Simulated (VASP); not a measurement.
OSZICAR of a VASP run on HgS (zinc blende):

File OSZICAR:
```
       N       E                     dE             d eps       ncg     rms          rms(c)
DAV:   1     0.111448274720E+03    0.11145E+03   -0.85198E+03  1246   0.117E+03
DAV:   2    -0.563804668063E-01   -0.11150E+03   -0.10557E+03  1387   0.279E+02
DAV:   3    -0.496258175466E+01   -0.49062E+01   -0.48821E+01  1467   0.602E+01
DAV:   4    -0.500411459630E+01   -0.41533E-01   -0.41427E-01  1377   0.565E+00
DAV:   5    -0.500476110725E+01   -0.64651E-03   -0.64650E-03  1462   0.704E-01    0.926E+00
DAV:   6    -0.456272512744E+01    0.44204E+00   -0.94206E-01  1823   0.149E+01    0.719E+00
DAV:   7    -0.455770818418E+01    0.50169E-02   -0.17302E-01  1257   0.342E+00    0.346E+00
DAV:   8    -0.455591850803E+01    0.17897E-02   -0.18867E-02  1352   0.200E+00    0.270E-01
DAV:   9    -0.455552288264E+01    0.39563E-03   -0.30405E-03  1412   0.916E-01    0.880E-02
DAV:  10    -0.455555847468E+01   -0.35592E-04   -0.27897E-04  1297   0.205E-01    0.741E-02
DAV:  11    -0.455556325656E+01   -0.47819E-05   -0.21227E-05  1407   0.376E-02    0.774E-02
DAV:  12    -0.455556332421E+01   -0.67649E-07   -0.45129E-07  1367   0.531E-03
   1 F= -.45555633E+01 E0= -.45556262E+01  d E =0.188656E-03
```

Question: Which electronic solver shows in the log?

Answer: It is blocked Davidson (ALGO = Normal, or the opening steps of other solvers). The INCAR had ALGO = Normal.

Question: Can the final energy be trusted as converged?

Answer: The run converged. It stopped with EDIFF = 1E-7, NELM = 100 (PBE GGA, plane waves, VASP's PBE PAW potentials (set 64)).

The compound is HgS in the zinc blende structure, metacinnabar; cinnabar is the stable form. It was relaxed first, which changed the volume by +8 %.
